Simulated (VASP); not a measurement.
Method: PBE GGA, VASP's PBE PAW potentials (set 64) (plane waves; VASP).

VASP input:

### INCAR
```
! general
SYSTEM  = Bi2TeSe2
PREC    = Accurate
ENCUT   = 400
LREAL   = F   ! projection in real space or not
LASPH   = T
ICHARG  = 11   ! fixed density

! electronic loop
EDIFF   = 1E-6   ! SCF stop (eV)
NELM    = 100
ALGO    = Normal
LMAXMIX = 4

! smearing
ISMEAR  = 0
SIGMA   = 0.05

! functional
GGA     = PE

! output
LWAVE   = F
LCHARG  = F
```

**POSCAR**
```
Bi2TeSe2
1
    2.1384970596     1.2346620950    10.5584985560
   -2.1384970596     1.2346620950    10.5584985560
   -0.0000000000    -2.4693241902    10.5584985560
Bi Te Se
2 1 2
Direct
  0.4005932242   0.4005932242   0.4005932242
  0.5994067758   0.5994067758   0.5994067758
  0.0000000000   0.0000000000   0.0000000000
  0.7818155180   0.7818155180   0.7818155180
  0.2181844820   0.2181844820   0.2181844820
```

File KPOINTS:
```
k-points along high-symmetry lines
12
Line-mode
Reciprocal
  0.000000   0.000000   0.000000 ! GAMMA
  0.500000   0.500000   0.500000 ! T

  0.500000   0.500000   0.500000 ! T
  0.824229   0.175771   0.500000 ! H_2

  0.500000  -0.175771   0.175771 ! H_0
  0.500000   0.000000   0.000000 ! L

  0.500000   0.000000   0.000000 ! L
  0.000000   0.000000   0.000000 ! GAMMA

  0.000000   0.000000   0.000000 ! GAMMA
  0.337885  -0.337885   0.000000 ! S_0

  0.662115   0.000000   0.337885 ! S_2
  0.500000   0.000000   0.500000 ! F

  0.500000   0.000000   0.500000 ! F
  0.000000   0.000000   0.000000 ! GAMMA
```

POTCAR, in this order: Bi_d Te Se (PBE.64 set). Program: vasp_std. Read from the step before: CHGCAR.

What VASP printed:

File OSZICAR:
```
       N       E                     dE             d eps       ncg     rms          rms(c)
DAV:   1     0.420752550972E+03    0.42075E+03   -0.19758E+04  4736   0.139E+03
DAV:   2     0.280525943020E+02   -0.39270E+03   -0.38382E+03  5328   0.381E+02
DAV:   3    -0.144706405565E+02   -0.42523E+02   -0.40731E+02  6036   0.143E+02
DAV:   4    -0.162867645960E+02   -0.18161E+01   -0.17952E+01  5444   0.309E+01
DAV:   5    -0.163723583768E+02   -0.85594E-01   -0.85318E-01  6736   0.631E+00
DAV:   6    -0.163740191575E+02   -0.16608E-02   -0.16594E-02  6104   0.828E-01
DAV:   7    -0.163740850328E+02   -0.65875E-04   -0.65868E-04  6812   0.136E-01
DAV:   8    -0.163740865898E+02   -0.15570E-05   -0.15568E-05  5644   0.184E-02
DAV:   9    -0.163740866714E+02   -0.81652E-07   -0.81621E-07  3468   0.406E-03
   1 F= -.16374087E+02 E0= -.16374087E+02  d E =-.192169E-17
```

### OUTCAR
```
 val. band max:        3.8562293331   @ k =   0.5590   0.4410   0.5000

 cond. band min:       4.7813364363   @ k =   0.0000   0.0000   0.0000



 k-point     1 :       0.0000    0.0000    0.0000
  band No.  band energies     occupation
      1     -18.8646      2.00000
      2     -18.8646      2.00000
      3     -18.8642      2.00000
      4     -18.8636      2.00000
      5     -18.8636      2.00000
      6     -18.8629      2.00000
      7     -18.8540      2.00000
      8     -18.8540      2.00000
      9     -18.8532      2.00000
     10     -18.8532      2.00000
     11      -9.4715      2.00000
     12      -9.2017      2.00000
     13      -7.2826      2.00000
     14      -5.3851      2.00000
     15      -4.0100      2.00000
     16       2.1894      2.00000
     17       2.4921      2.00000
     18       2.4921      2.00000
     19       2.5010      2.00000
     20       2.5061      2.00000
     21       2.5061      2.00000
     22       3.5913      2.00000
     23       3.5913      2.00000
     24       3.7838      2.00000
     25       4.7813      0.00000
     26       5.5996      0.00000
     27       5.5996      0.00000
     28       6.3659      0.00000

 k-point     2 :       0.0455    0.0455    0.0455
  band No.  band energies     occupation
      1     -18.8646      2.00000
      2     -18.8646      2.00000
      3     -18.8642      2.00000
      4     -18.8637      2.00000
      5     -18.8637      2.00000
      6     -18.8629      2.00000
      7     -18.8540      2.00000
      8     -18.8540      2.00000
      9     -18.8532      2.00000
     10     -18.8532      2.00000
     11      -9.4706      2.00000
     12      -9.2032      2.00000
     13      -7.2811      2.00000
     14      -5.3879      2.00000
     15      -4.0078      2.00000
     16       2.1823      2.00000
     17       2.4890      2.00000
     18       2.4890      2.00000
     19       2.5086      2.00000
     20       2.5094      2.00000
     21       2.5094      2.00000
...
```

The density is held fixed in this step, so its total energy and stress have no physical meaning. Without a dispersion term in the relaxation, distances and binding between the weakly bound layers, chains or molecules are unreliable, and so is what depends on them. Unless said otherwise, spin-orbit coupling is left out, though it shifts the bands of the heavy elements here.

The structure comes from a computed database's Bi2TeSe2 entry (R-3m); how it stands against other phases isn't given here. It was relaxed first.
